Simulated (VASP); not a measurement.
# CaB2C6 (C2/m) in VASP: single point with r2SCAN+rVV10

Aim: the single point of CaB2C6 with r2SCAN+rVV10.

Program: VASP 6.6.1. These are calculated values, not measurements. Logs are shortened: lines on timing, memory, paths and dates and some standing lists are left out, and cuts for length are marked.

**1. The cell of the first run**

Symmetry: C2/m, No. 12, monoclinic system. Conventional cell: a = 10.773 Å, b = 2.633 Å, c = 5.446 Å, α = 90.00°, β = 110.78°, γ = 90.00°. Within 3.1 Å of Ca (site symmetry 2/m) lie 8 C at 2.33 to 2.87 Å and 2 B at 2.45 Å and 2 Ca at 2.63 Å. Within 2.3 Å of B (site symmetry m) lie 3 C at 1.62 to 2.25 Å and 2 B at 1.85 Å. C (site symmetry m) has 3 C at 1.58 to 1.70 Å and 1 B at 1.62 Å within 2.1 Å. Within 1.9 Å of C (site symmetry m) lie 2 C at 1.39 to 1.62 Å and 1 B at 1.66 Å. C (site symmetry m) has 4 C at 1.58 to 1.70 Å within 2.1 Å.

**2. Single point, r2SCAN+rVV10**

POSCAR

```
CaB2C6
1.0
    5.3857047919     -1.3165864033      0.1038420523
    5.3857047919      1.3165864033      0.1038420523
   -2.0297224628      0.0000000000      5.0539771377
Ca B C
1 2 6
Direct
    0.0000000000      0.0000000000      0.5000000000
    0.8104268152      0.8104268152      1.0840393183
    0.1895731848      0.1895731848     -0.0840393183
    0.2312146344      0.2312146344      0.6572011751
    0.7687853656      0.7687853656      0.3427988249
    0.0685213982      0.0685213982      0.0371479401
    0.8158789284      0.8158789284      0.6749919629
    0.9314786018      0.9314786018      0.9628520599
    0.1841210716      0.1841210716      0.3250080371
```

INCAR.step1

```
ALGO = Normal
EDIFF = 1E-5
ENCUT = 660
GGA = PE
GGA_COMPAT = False
ISMEAR = -1
LASPH = True
LCHARG = False
LREAL = False
LWAVE = True
NBANDS = 30
NELM = 120
PREC = Accurate
SIGMA = 0.03
```

INCAR.step2

```
ALGO = Normal
BPARAM = 11.95
CPARAM = 0.0093
EDIFF = 1E-6
ENCUT = 660
GGA_COMPAT = False
ISIF = 2
ISMEAR = -1
ISTART = 1
IVDW_NL = 2
LASPH = True
LCHARG = False
LMIXTAU = True
LREAL = False
LUSE_VDW = True
LWAVE = False
METAGGA = R2SCAN
NBANDS = 30
NELM = 120
PREC = Accurate
SIGMA = 0.03
```

KPOINTS

```
k-points
0
Gamma
  12 12 6
```

Potentials or basis: VASP PAW PBE potentials, release 64 (Ca_sv, B, C).

Command:

```
$ cat potpaw_PBE.64/Ca_sv/POTCAR potpaw_PBE.64/B/POTCAR potpaw_PBE.64/C/POTCAR > POTCAR
$ cp INCAR.step1 INCAR
$ mpirun -np 1 vasp_std > vasp.out
$ cp INCAR.step2 INCAR
$ mpirun -np 1 vasp_std > vasp.out
```

OUTCAR:

```text
BPARAM = 11.95
   EDIFF = 1E-6
   ENCUT = 660
   ISIF = 2
   ISMEAR = -1
   ISTART = 1
   IVDW_NL = 2
   LASPH = True
   LREAL = False
   METAGGA = R2SCAN
   NELM = 120
   PREC = Accurate

 ion  position               nearest neighbor table
   1  0.000  0.000  0.500-   4 2.33   5 2.33   2 2.45   3 2.45   7 2.49   9 2.49
   2  0.810  0.810  0.084-   5 1.62   8 1.66   3 1.85   3 1.85   1 2.45
   3  0.190  0.190  0.916-   4 1.62   6 1.66   2 1.85   2 1.85   1 2.45
   4  0.231  0.231  0.657-   7 1.58   7 1.58   3 1.62   9 1.70   1 2.33
   5  0.769  0.769  0.343-   9 1.58   9 1.58   2 1.62   7 1.70   1 2.33
   6  0.069  0.069  0.037-   8 1.39   9 1.62   3 1.66
   7  0.816  0.816  0.675-   4 1.58   4 1.58   8 1.62   5 1.70   1 2.49
   8  0.931  0.931  0.963-   6 1.39   7 1.62   2 1.66
   9  0.184  0.184  0.325-   5 1.58   5 1.58   6 1.62   4 1.70   1 2.49

  LATTYP: Found a base centered monoclinic cell.
 ALAT       =    10.7734115817
 B/A-ratio  =     0.2444140175
 C/A-ratio  =     0.5055339396
 COS(beta)  =    -0.3547194351

  Lattice vectors:

 A1 = (   5.3857047919,  -1.3165864033,   0.1038420523)
 A2 = (   5.3857047919,   1.3165864033,   0.1038420523)
 A3 = (  -2.0297224628,   0.0000000000,   5.0539771377)

Analysis of symmetry for initial positions (statically):
=====================================================================
 Subroutine PRICEL returns:
 Original cell was already a primitive cell.

 Routine SETGRP: Setting up the symmetry group for a
 base centered monoclinic supercell.

 Subroutine GETGRP returns: Found  4 space group operations
 (whereof  4 operations were pure point group operations)
 out of a pool of  4 trial point group operations.

The static configuration has the point symmetry C_2h.

Analysis of symmetry for dynamics (positions and initial velocities):
=====================================================================
 Subroutine PRICEL returns:
 Original cell was already a primitive cell.

 Routine SETGRP: Setting up the symmetry group for a
 base centered monoclinic supercell.

 Subroutine GETGRP returns: Found  4 space group operations
 (whereof  4 operations were pure point group operations)
 out of a pool of  4 trial point group operations.

The dynamic configuration has the point symmetry C_2h.

 Subroutine INISYM returns: Found  4 space group operations
 (whereof  4 operations are pure point group operations),
 and found     1 'primitive' translations

----------------------------------------------------------------------------------------

                                     Primitive cell

  volume of cell :      72.2279

  direct lattice vectors                    reciprocal lattice vectors
     5.385704792 -1.316586403  0.103842052     0.092124995 -0.379769986  0.036998223
     5.385704792  1.316586403  0.103842052     0.092124995  0.379769986  0.036998223
    -2.029722463  0.000000000  5.053977138    -0.003785711  0.000000000  0.196343598

  length of vectors
     5.545268166  5.545268166  5.446325200     0.392531687  0.392531687  0.196380091

  position of ions in fractional coordinates (direct lattice)
     0.000000000  0.000000000  0.500000000
     0.810426815  0.810426815  0.084039318
     0.189573185  0.189573185  0.915960682
     0.231214634  0.231214634  0.657201175
     0.768785366  0.768785366  0.342798825
     0.068521398  0.068521398  0.037147940
     0.815878928  0.815878928  0.674991963
     0.931478602  0.931478602  0.962852060
     0.184121072  0.184121072  0.325008037

  ion indices of the primitive-cell ions
   primitive index   ion index
                 1           1
                 2           2
                 3           3
                 4           4
                 5           5
                 6           6
                 7           7
                 8           8
                 9           9

----------------------------------------------------------------------------------------

 KPOINTS: k-points

Automatic generation of k-mesh.
 Grid dimensions read from file:
 generate k-points for:   12   12    6

 Generating k-lattice:

  Cartesian coordinates                     Fractional coordinates (reciprocal lattice)
     0.007677083 -0.031647499  0.003083185     0.083333333  0.000000000  0.000000000
     0.007677083  0.031647499  0.003083185     0.000000000  0.083333333  0.000000000
    -0.000630952  0.000000000  0.032723933    -0.000000000 -0.000000000  0.166666667

  Length of vectors
     0.032710974  0.032710974  0.032730015

  Shift w.r.t. Gamma in fractional coordinates (k-lattice)
     0.000000000  0.000000000  0.000000000

 Subroutine IBZKPT returns following result:
 ===========================================

 Found    242 irreducible k-points:

 Following reciprocal coordinates:
            Coordinates               Weight
  0.000000  0.000000  0.000000      1.000000
  0.083333 -0.000000  0.000000      4.000000
  0.166667  0.000000  0.000000      4.000000
  0.250000 -0.000000  0.000000      4.000000
  0.333333  0.000000 -0.000000      4.000000
  0.416667 -0.000000  0.000000      4.000000
[... 16 lines left out ...]
  0.500000  0.166667  0.000000      4.000000
 -0.416667  0.166667  0.000000      4.000000
 [... further k-points ...]
   k-points           NKPTS =    242   k-points in BZ     NKDIM =    242   number of bands    NBANDS=     30
   number of dos      NEDOS =    301   number of ions     NIONS =      9
   total plane-waves  NPLWV = 110592
   dimension x,y,z NGX =    48 NGY =   48 NGZ =   48
   dimension x,y,z NGXF=    96 NGYF=   96 NGZF=   96
   ions per type =               1   2   6
   NGX,Y,Z   is equivalent  to a cutoff of  14.39, 14.39, 14.65 a.u.
   NGXF,Y,Z  is equivalent  to a cutoff of  28.78, 28.78, 29.30 a.u.
 SYSTEM =  unknown system
   PREC   = accura    normal or accurate (medium, high low for compatibility)
   ISTART =      1    job   : 0-new  1-cont  2-samecut
   ICHARG =      0    charge: 1-file 2-atom 10-const
   ISPIN  =      1    spin polarized calculation?
   LNONCOLLINEAR =      F non collinear calculations
   LSORBIT =      F    spin-orbit coupling
   LASPH  =      T    aspherical Exc in radial PAW
   ENCUT  =  660.0 eV  48.51 Ry    6.96 a.u.  11.62 11.62 11.41*2*pi/ulx,y,z
   NELM   =    120;   NELMIN=  2; NELMDL=  0     # of ELM steps
   EDIFF  = 0.1E-05   stopping-criterion for ELM
   LREAL  =      F    real-space projection
   EDIFFG = 0.1E-04   stopping-criterion for IOM
   NSW    =      0    number of steps for IOM
   IBRION =     -1    ionic relax: 0-MD 1-quasi-New 2-CG
   NFREE  =      0    steps in history (QN), initial steepest desc. (CG)
   ISIF   =      2    stress and relaxation
   ISYM   =      2    0-nonsym 1-usesym 2-fastsym
   POTIM  = 0.5000    time-step for ionic-motion
   TEBEG  =    0.0;   TEEND  =   0.0 temperature during run
   PSTRESS=    0.0 pullay stress
   NELECT =      40.0000    total number of electrons
   NUPDOWN=      -1.0000    fix difference up-down
   EMIN   =  10.00;   EMAX   =-10.00  energy-range for DOS
   EFERMI =   0.00;   METHOD = LEGACY
   ISMEAR =    -1;   SIGMA  =   0.03  broadening in eV -4-tet -1-fermi 0-gaus
   EFERMI_NEDOS =   21; number of points for ismear=-14 and -15
   IALGO  =     38    algorithm
   IMIX   =      4    mixing-type and parameters
     AMIX     =   0.40;   BMIX     =  1.00
     AMIX_MAG =   1.60;   BMIX_MAG =  1.00
  volume/ion in A,a.u.               =       8.03        54.16
  Fermi-wavevector in a.u.,A,eV,Ry     =   1.344394  2.540536 24.591091  1.807394
  Thomas-Fermi vector in A             =   2.472391
   LORBIT       =      0    0 simple, 1 ext, 2 COOP (PROOUT), +10 PAW based schemes
   METAGGA = R2SCAN    functional components
   LHFCALC =     F    Hartree Fock is set to
   AEXX    =    0.0000 exact exchange contribution
   IVDW_NL    =     2    kernel type
   BPARAM     =11.9500
   IVDW    =     0    specifies the selected vdW correction
   LEPSILON=     F    determine dielectric tensor
   LRPA    =     F    only Hartree local field effects (RPA)
 non-spin polarized calculation
  energy-cutoff  :      660.00
  volume of cell :       72.23
 maximum number of plane-waves:      2807
   NGX = 23   NGY = 23   NGZ = 23

 number of electron      40.0000000 magnetization

 Free energy of the ion-electron system (eV)
  ---------------------------------------------------
  ext. energy  EPLUGINS =         0.00000000
  ---------------------------------------------------
  free energy    TOTEN  =       -72.39531497 eV

  energy without entropy =      -72.38621777  energy(sigma->0) =      -72.39076637

 E-fermi :   8.2776     XC(G=0): -12.6682

 val. band max:        8.2773068028   @ k =   0.3333   0.2500   0.3333
 cond. band min:       8.2790515292   @ k =   0.2500   0.1667   0.3333
 fundamental gap:      0.0017447264
 Fermi energy:         8.2775676405

 k-point     1 :       0.0000    0.0000    0.0000
  band No.  band energies     occupation
      1     -35.1697      2.00000
      2     -15.5266      2.00000
      3     -15.4501      2.00000
      4     -14.3960      2.00000
      5     -13.4024      2.00000
      6      -9.4044      2.00000
[... 22 lines left out ...]
     29      14.3218      0.00000
     30      14.6203      0.00000

 k-point     2 :       0.0833   -0.0000    0.0000
  band No.  band energies     occupation
      1     -35.1430      2.00000
      2     -15.5068      2.00000
      3     -15.4273      2.00000
      4     -14.5675      2.00000
      5     -13.2684      2.00000
      6      -9.3941      2.00000
[... 22 lines left out ...]
     29      13.9349      0.00000
     30      14.2055      0.00000

 k-point     3 :       0.1667    0.0000    0.0000
  band No.  band energies     occupation
      1     -35.0690      2.00000
      2     -15.4496      2.00000
      3     -15.3644      2.00000
      4     -15.0153      2.00000
      5     -12.8781      2.00000
      6      -9.2479      2.00000
[... 22 lines left out ...]
     29      13.5337      0.00000
     30      13.9299      0.00000

 k-point     4 :       0.2500   -0.0000    0.0000
  band No.  band energies     occupation
      1     -34.9656      2.00000
      2     -15.5917      2.00000
      3     -15.3644      2.00000
      4     -15.2770      2.00000
      5     -12.2477      2.00000
      6      -8.9418      2.00000
[... 22 lines left out ...]
     29      14.0678      0.00000
     30      14.9420      0.00000

 k-point     5 :       0.3333    0.0000   -0.0000
  band No.  band energies     occupation
      1     -34.8594      2.00000
      2     -16.1353      2.00000
      3     -15.2738      2.00000
      4     -15.1877      2.00000
      5     -11.3936      2.00000
      6      -8.5473      2.00000
[... 22 lines left out ...]
     29      14.1769      0.00000
     30      15.2370      0.00000
[... 526 lines left out ...]
     29      14.1401      0.00000
     30      14.6620      0.00000

 k-point    22 :       0.4167    0.1667    0.0000
  band No.  band energies     occupation
      1     -34.9655      2.00000
      2     -15.5907      2.00000
      3     -15.4297      2.00000
      4     -15.2763      2.00000
      5     -12.0205      2.00000
      6      -9.4683      2.00000
[... 22 lines left out ...]
     29      14.3875      0.00000
     30      14.7794      0.00000

 k-point    23 :       0.5000    0.1667    0.0000
  band No.  band energies     occupation
      1     -34.8593      2.00000
      2     -16.1342      2.00000
      3     -15.3154      2.00000
      4     -15.1874      2.00000
      5     -11.1772      2.00000
      6      -9.0267      2.00000
[... 22 lines left out ...]
     29      14.6107      0.00000
     30      15.1569      0.00000

 k-point    24 :      -0.4167    0.1667    0.0000
  band No.  band energies     occupation
      1     -34.7798      2.00000
      2     -16.5161      2.00000
      3     -15.2225      2.00000
      4     -15.1211      2.00000
      5     -10.1291      2.00000
      6      -8.7499      2.00000
[... 22 lines left out ...]
     29      14.7225      0.00000
     30      15.2624      0.00000

 [... further k-points ...]

------------------------ aborting loop because EDIFF is reached ----------------------------------------

  FORCE on cell =-STRESS in cart. coord.  units (eV):
  Direction    XX          YY          ZZ          XY          YZ          ZX
  --------------------------------------------------------------------------------------
  -------------------------------------------------------------------------------------
  Total       -0.7129656      1.8807302      0.5457917      0.0000000      0.0000000     -0.8264594
  in kB      -15.8151747     41.7188115     12.1068839      0.0000000      0.0000000    -18.3327209
  external PRESSURE =      12.6701736 kB  Pullay stress =       0.0000000 kB

 VOLUME and BASIS-vectors are now :
 -----------------------------------------------------------------------------
  energy-cutoff  :      660.00
  volume of cell :       72.23
      direct lattice vectors                 reciprocal lattice vectors
     5.385704792 -1.316586403  0.103842052     0.092124995 -0.379769986  0.036998223
     5.385704792  1.316586403  0.103842052     0.092124995  0.379769986  0.036998223
    -2.029722463  0.000000000  5.053977138    -0.003785711  0.000000000  0.196343598

 POSITION                                       TOTAL-FORCE (eV/Angst)
 -----------------------------------------------------------------------------------
     -1.01486      0.00000      2.52699        -0.000000      0.000000     -0.000000
      8.55886      0.00000      0.59305        -0.185753      0.000000     -0.225224
      0.18282      0.00000      4.66862         0.185753      0.000000      0.225224
      1.15657      0.00000      3.36950         0.238919      0.000000      0.100879
      7.58512      0.00000      1.89216        -0.238919      0.000000     -0.100879
      0.66267      0.00000      0.20198        -0.037824      0.000000     -0.079565
      7.41812      0.00000      3.58084        -0.070367      0.000000     -0.044457
      8.07902      0.00000      5.05969         0.037824      0.000000      0.079565
      1.32357      0.00000      1.68082         0.070367      0.000000      0.044457
 -----------------------------------------------------------------------------------
    total drift:                                0.000000     -0.000000     -0.000000

  FREE ENERGIE OF THE ION-ELECTRON SYSTEM (eV)
  ---------------------------------------------------
  free  energy   TOTEN  =       -72.3953149701 eV

  energy  without entropy=      -72.3862177686  energy(sigma->0) =      -72.39076637
```

It took 46 min on 1 thread of AMD EPYC 9R45 (Zen 5), shared host; peak memory 1.2 GiB.

What came out:

```
Free energy            : -72.3953 eV
Pressure               : 1.3 GPa
Largest force          : 0.292 eV/Å
Band gap on the k mesh : zero (bands 20 and 21 overlap by 0.78 eV)
```

Forces in eV/Å, atoms in the order of the input:
```
Ca   0.000  0.000  0.000
B   -0.186  0.000 -0.225
B    0.186  0.000  0.225
C    0.239  0.000  0.101
C   -0.239  0.000 -0.101
C   -0.038  0.000 -0.080
C   -0.070  0.000 -0.044
C    0.038  0.000  0.080
C    0.070  0.000  0.044
```

Stress tensor (GPa, compression positive):
```
-1.58  0.00 -1.83
 0.00  4.17  0.00
-1.83  0.00  1.21
```

Levels at points of the mesh, in eV from the Fermi level:
```tsv
k point	band 18	band 19	band 20	band 21	band 22	band 23
(0.00, 0.00, 0.00)	-3.07	-0.80	-0.36	1.29	1.81	1.82
(0.50, 0.00, 0.00)	-5.04	-2.88	-1.97	-0.13	0.38	0.85
(0.50, 0.50, 0.00)	-3.17	-1.08	-0.54	0.73	2.01	2.41
(0.00, 0.00, 0.50)	-2.18	-1.10	-0.27	1.23	1.68	2.42
(0.50, 0.00, 0.50)	-5.28	-3.92	-3.46	0.16	0.71	0.74
(0.50, 0.50, 0.50)	-3.31	-0.61	-0.37	1.70	2.30	2.67
```

Caveat: the stress differs along the axes, from -2 to 4 GPa; the PAW data sets were made with another functional, which shifts forces and pressure a little.
